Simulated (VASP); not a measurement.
# LuP (P-6m2) in VASP: further runs

The runs below take LuP through single point, relaxation of cell and atoms, with PBE.

All numbers are computed with VASP 6.6.1; they aren't measurements. Logs are shortened: lines on timing, memory, paths and dates and some standing lists are left out, and cuts for length are marked.

## Step 1: The cell of the first run

The structure is hexagonal, space group P-6m2 (No. 187). Conventional cell: a = 3.819 Å, b = 3.819 Å, c = 3.476 Å, α = 90.00°, β = 90.00°, γ = 120.00°. Lu (site symmetry -6m2) has 6 P at 2.81 Å and 8 Lu at 3.48 to 3.82 Å within 3.9 Å. Within 3.9 Å of P (site symmetry -6m2) lie 6 Lu at 2.81 Å and 8 P at 3.48 to 3.82 Å.

## Step 2: Single point, PBE

INCAR

```
SYSTEM = LuP
PREC     = Accurate       ! precision mode
ENCUT    = 520            ! plane-wave cutoff, eV
EDIFF    = 1E-6           ! SCF threshold, eV
ISMEAR   = 0              ! smearing method
SIGMA    = 0.05           ! smearing width, eV
LREAL    = .False.        ! projectors in reciprocal space
LASPH    = .True.         ! aspherical terms in the spheres
NELM     = 100            ! most SCF steps
ALGO     = Normal         ! electronic algorithm
ISIF     = 2              ! what is computed and relaxed
LWAVE    = .False.        ! write WAVECAR
LCHARG   = .False.        ! write CHGCAR
GGA      = PE             ! functional
NBANDS   = 22             ! bands
```

KPOINTS

```
regular mesh
0
Gamma
  10 10 10
  0 0 0
```

POSCAR

```
LuP
1.0
    3.8194102634      0.0000000000      0.0000000000
   -1.9097051317      3.3077063156      0.0000000000
    0.0000000000      0.0000000000      3.4757192225
Lu P
1 1
Direct
    0.0000000000      0.0000000000      0.0000000000
    0.6666666667      0.3333333333      0.5000000000
```

Potentials or basis: VASP PAW PBE potentials, release 64 (Lu, P).

Command:

```sh
$ cat potpaw_PBE.64/Lu/POTCAR potpaw_PBE.64/P/POTCAR > POTCAR
$ mpirun -np 1 vasp_std > vasp.out
```

OUTCAR:

```text
SYSTEM = LuP
   PREC = Accurate
   ENCUT = 520
   EDIFF = 1E-6
   ISMEAR = 0
   LREAL = .False.
   LASPH = .True.
   NELM = 100
   ISIF = 2
   GGA = PE

 ion  position               nearest neighbor table
   1  0.000  0.000  0.000-   2 2.81   2 2.81   2 2.81   2 2.81   2 2.81   2 2.81
   2  0.667  0.333  0.500-   1 2.81   1 2.81   1 2.81   1 2.81   1 2.81   1 2.81

  LATTYP: Found a hexagonal cell.
 ALAT       =     3.8194102634
 C/A-ratio  =     0.9100146313

  Lattice vectors:

 A1 = (   3.8194102634,   0.0000000000,   0.0000000000)
 A2 = (  -1.9097051317,   3.3077063156,   0.0000000000)
 A3 = (   0.0000000000,   0.0000000000,   3.4757192225)

Analysis of symmetry for initial positions (statically):
=====================================================================
 Subroutine PRICEL returns:
 Original cell was already a primitive cell.

 Routine SETGRP: Setting up the symmetry group for a
 hexagonal supercell.

 Subroutine GETGRP returns: Found 12 space group operations
 (whereof 12 operations were pure point group operations)
 out of a pool of 24 trial point group operations.

The static configuration has the point symmetry D_3h.

Analysis of symmetry for dynamics (positions and initial velocities):
=====================================================================
 Subroutine PRICEL returns:
 Original cell was already a primitive cell.

 Routine SETGRP: Setting up the symmetry group for a
 hexagonal supercell.

 Subroutine GETGRP returns: Found 12 space group operations
 (whereof 12 operations were pure point group operations)
 out of a pool of 24 trial point group operations.

The dynamic configuration has the point symmetry D_3h.

 Subroutine INISYM returns: Found 12 space group operations
 (whereof 12 operations are pure point group operations),
 and found     1 'primitive' translations

----------------------------------------------------------------------------------------

                                     Primitive cell

  volume of cell :      43.9105

  direct lattice vectors                    reciprocal lattice vectors
     3.819410263  0.000000000  0.000000000     0.261820525  0.151162151  0.000000000
    -1.909705132  3.307706316  0.000000000     0.000000000  0.302324301  0.000000000
     0.000000000  0.000000000  3.475719222     0.000000000  0.000000000  0.287710237

  length of vectors
     3.819410263  3.819410263  3.475719222     0.302324301  0.302324301  0.287710237

  position of ions in fractional coordinates (direct lattice)
     0.000000000  0.000000000  0.000000000
     0.666666667  0.333333333  0.500000000

  ion indices of the primitive-cell ions
   primitive index   ion index
                 1           1
                 2           2

----------------------------------------------------------------------------------------

 KPOINTS: regular mesh

Automatic generation of k-mesh.
 Grid dimensions read from file:
 generate k-points for:   10   10   10

 Generating k-lattice:

  Cartesian coordinates                     Fractional coordinates (reciprocal lattice)
     0.026182052  0.015116215  0.000000000     0.100000000  0.000000000  0.000000000
     0.000000000  0.030232430  0.000000000     0.000000000  0.100000000  0.000000000
     0.000000000  0.000000000  0.028771024     0.000000000  0.000000000  0.100000000

  Length of vectors
     0.030232430  0.030232430  0.028771024

  Shift w.r.t. Gamma in fractional coordinates (k-lattice)
     0.000000000  0.000000000  0.000000000

 Subroutine IBZKPT returns following result:
 ===========================================

 Found     84 irreducible k-points:

 Following reciprocal coordinates:
            Coordinates               Weight
  0.000000  0.000000  0.000000      1.000000
  0.100000  0.000000  0.000000      6.000000
  0.200000  0.000000  0.000000      6.000000
  0.300000 -0.000000  0.000000      6.000000
  0.400000 -0.000000  0.000000      6.000000
  0.500000  0.000000  0.000000      3.000000
[... 16 lines left out ...]
  0.300000  0.100000  0.100000     24.000000
  0.400000  0.100000  0.100000     24.000000
 [... further k-points ...]
   k-points           NKPTS =     84   k-points in BZ     NKDIM =     84   number of bands    NBANDS=     22
   number of dos      NEDOS =    301   number of ions     NIONS =      2
   total plane-waves  NPLWV =  21952
   dimension x,y,z NGX =    28 NGY =   28 NGZ =   28
   dimension x,y,z NGXF=    56 NGYF=   56 NGZF=   56
   ions per type =               1   1
   NGX,Y,Z   is equivalent  to a cutoff of  12.19, 12.19, 13.39 a.u.
   NGXF,Y,Z  is equivalent  to a cutoff of  24.37, 24.37, 26.79 a.u.
 SYSTEM =  LuP
   PREC   = accura    normal or accurate (medium, high low for compatibility)
   ISTART =      0    job   : 0-new  1-cont  2-samecut
   ICHARG =      2    charge: 1-file 2-atom 10-const
   ISPIN  =      1    spin polarized calculation?
   LNONCOLLINEAR =      F non collinear calculations
   LSORBIT =      F    spin-orbit coupling
   LASPH  =      T    aspherical Exc in radial PAW
   ENCUT  =  520.0 eV  38.22 Ry    6.18 a.u.   7.10  7.10  6.46*2*pi/ulx,y,z
   NELM   =    100;   NELMIN=  2; NELMDL= -5     # of ELM steps
   EDIFF  = 0.1E-05   stopping-criterion for ELM
   LREAL  =      F    real-space projection
   EDIFFG = 0.1E-04   stopping-criterion for IOM
   NSW    =      0    number of steps for IOM
   IBRION =     -1    ionic relax: 0-MD 1-quasi-New 2-CG
   NFREE  =      0    steps in history (QN), initial steepest desc. (CG)
   ISIF   =      2    stress and relaxation
   ISYM   =      2    0-nonsym 1-usesym 2-fastsym
   POTIM  = 0.5000    time-step for ionic-motion
   TEBEG  =    0.0;   TEEND  =   0.0 temperature during run
   PSTRESS=    0.0 pullay stress
   NELECT =      30.0000    total number of electrons
   NUPDOWN=      -1.0000    fix difference up-down
   EMIN   =  10.00;   EMAX   =-10.00  energy-range for DOS
   EFERMI =   0.00;   METHOD = LEGACY
   ISMEAR =     0;   SIGMA  =   0.05  broadening in eV -4-tet -1-fermi 0-gaus
   EFERMI_NEDOS =   21; number of points for ismear=-14 and -15
   IALGO  =     38    algorithm
   IMIX   =      4    mixing-type and parameters
     AMIX     =   0.40;   BMIX     =  1.00
     AMIX_MAG =   1.60;   BMIX_MAG =  1.00
  volume/ion in A,a.u.               =      21.96       148.16
  Fermi-wavevector in a.u.,A,eV,Ry     =   1.441869  2.724738 28.286342  2.078987
  Thomas-Fermi vector in A             =   2.560453
   LORBIT       =      0    0 simple, 1 ext, 2 COOP (PROOUT), +10 PAW based schemes
   GGA     = PE    functional components
   LHFCALC =     F    Hartree Fock is set to
   AEXX    =    0.0000 exact exchange contribution
   IVDW    =     0    specifies the selected vdW correction
   LEPSILON=     F    determine dielectric tensor
   LRPA    =     F    only Hartree local field effects (RPA)
 non-spin polarized calculation
 Gauss-broadening in eV      SIGMA  =   0.05
  energy-cutoff  :      520.00
  volume of cell :       43.91
 maximum number of plane-waves:      1196
   NGX = 15   NGY = 15   NGZ = 13

 number of electron      29.9999990 magnetization

 Free energy of the ion-electron system (eV)
  ---------------------------------------------------
  ext. energy  EPLUGINS =         0.00000000
  ---------------------------------------------------
  free energy    TOTEN  =       -12.33871688 eV

  energy without entropy =      -12.33850408  energy(sigma->0) =      -12.33861048

 E-fermi :   4.1425     XC(G=0): -10.7001

 val. band max:        4.1400932628   @ k =   0.2000   0.0000   0.0000
 cond. band min:       4.2358195545   @ k =   0.1000   0.1000   0.0000
 fundamental gap:      0.0957262918
 Fermi energy:         4.1425496644

 k-point     1 :       0.0000    0.0000    0.0000
  band No.  band energies     occupation
      1     -51.9202      2.00000
      2     -22.5980      2.00000
      3     -22.5980      2.00000
      4     -22.3975      2.00000
      5      -6.9859      2.00000
      6      -0.7068      2.00000
[... 14 lines left out ...]
     21       9.1339      0.00000
     22      12.4561      0.00000

 k-point     2 :       0.1000    0.0000    0.0000
  band No.  band energies     occupation
      1     -51.9197      2.00000
      2     -22.6142      2.00000
      3     -22.6017      2.00000
      4     -22.3956      2.00000
      5      -6.8700      2.00000
      6      -0.7034      2.00000
[... 14 lines left out ...]
     21       9.0624      0.00000
     22      12.5292      0.00000

 k-point     3 :       0.2000    0.0000    0.0000
  band No.  band energies     occupation
      1     -51.9185      2.00000
      2     -22.6564      2.00000
      3     -22.6113      2.00000
      4     -22.3906      2.00000
      5      -6.5468      2.00000
      6      -0.6942      2.00000
[... 14 lines left out ...]
     21       9.4438      0.00000
     22      12.6100      0.00000

 k-point     4 :       0.3000   -0.0000    0.0000
  band No.  band energies     occupation
      1     -51.9170      2.00000
      2     -22.7077      2.00000
      3     -22.6232      2.00000
      4     -22.3844      2.00000
      5      -6.0947      2.00000
      6      -0.6867      2.00000
[... 14 lines left out ...]
     21      10.1695      0.00000
     22      13.1657      0.00000

 k-point     5 :       0.4000   -0.0000    0.0000
  band No.  band energies     occupation
      1     -51.9157      2.00000
      2     -22.7486      2.00000
      3     -22.6328      2.00000
      4     -22.3795      2.00000
      5      -5.6642      2.00000
      6      -0.7167      2.00000
[... 417 lines left out ...]
 k-point    22 :       0.2000    0.1000    0.1000
  band No.  band energies     occupation
      1     -51.9166      2.00000
      2     -22.6827      2.00000
      3     -22.6203      2.00000
      4     -22.4132      2.00000
      5      -6.1656      2.00000
      6      -0.6896      2.00000
[... 14 lines left out ...]
     21      10.8537      0.00000
     22      12.4073      0.00000

 k-point    23 :       0.3000    0.1000    0.1000
  band No.  band energies     occupation
      1     -51.9152      2.00000
      2     -22.7253      2.00000
      3     -22.6338      2.00000
      4     -22.4071      2.00000
      5      -5.7401      2.00000
      6      -0.7047      2.00000
[... 14 lines left out ...]
     21      11.4902      0.00000
     22      12.7336      0.00000

 k-point    24 :       0.4000    0.1000    0.1000
  band No.  band energies     occupation
      1     -51.9144      2.00000
      2     -22.7515      2.00000
      3     -22.6422      2.00000
      4     -22.4033      2.00000
      5      -5.4367      2.00000
      6      -0.7327      2.00000
[... 14 lines left out ...]
     21      11.3224      0.00000
     22      12.5924      0.00000

 [... further k-points ...]

------------------------ aborting loop because EDIFF is reached ----------------------------------------

  FORCE on cell =-STRESS in cart. coord.  units (eV):
  Direction    XX          YY          ZZ          XY          YZ          ZX
  --------------------------------------------------------------------------------------
  -------------------------------------------------------------------------------------
  Total        0.0654763      0.0654763      0.0839475      0.0000000      0.0000000      0.0000000
  in kB        2.3890589      2.3890589      3.0630232      0.0000000      0.0000000      0.0000000
  external PRESSURE =       2.6137137 kB  Pullay stress =       0.0000000 kB

 VOLUME and BASIS-vectors are now :
 -----------------------------------------------------------------------------
  energy-cutoff  :      520.00
  volume of cell :       43.91
      direct lattice vectors                 reciprocal lattice vectors
     3.819410263  0.000000000  0.000000000     0.261820525  0.151162151  0.000000000
    -1.909705132  3.307706316  0.000000000     0.000000000  0.302324301  0.000000000
     0.000000000  0.000000000  3.475719222     0.000000000  0.000000000  0.287710237

 POSITION                                       TOTAL-FORCE (eV/Angst)
 -----------------------------------------------------------------------------------
      0.00000      0.00000      0.00000        -0.000000      0.000000      0.000000
      1.90971      1.10257      1.73786         0.000000      0.000000      0.000000
 -----------------------------------------------------------------------------------
    total drift:                               -0.000000      0.000000      0.000000

  FREE ENERGIE OF THE ION-ELECTRON SYSTEM (eV)
  ---------------------------------------------------
  free  energy   TOTEN  =       -12.3387168797 eV

  energy  without entropy=      -12.3385040802  energy(sigma->0) =      -12.33861048
```

Run time: 69 s. Hardware: 1 thread of Intel Xeon Platinum 8488C (Sapphire Rapids), shared host; peak memory 0.22 GiB.

What came out:

```
Free energy            : -12.3387 eV
Pressure               : 0.3 GPa
Band gap on the k mesh : zero (bands 15 and 16 overlap by 0.29 eV)
```

Caveat: semilocal functionals underestimate gaps, and a narrow one can read as zero; spin-orbit coupling is left out, which moves the levels of the heavy elements.

(Part 1 of 2 ends here.)

The gap in the log of VASP goes by the Fermi energy; the results here count the filled bands.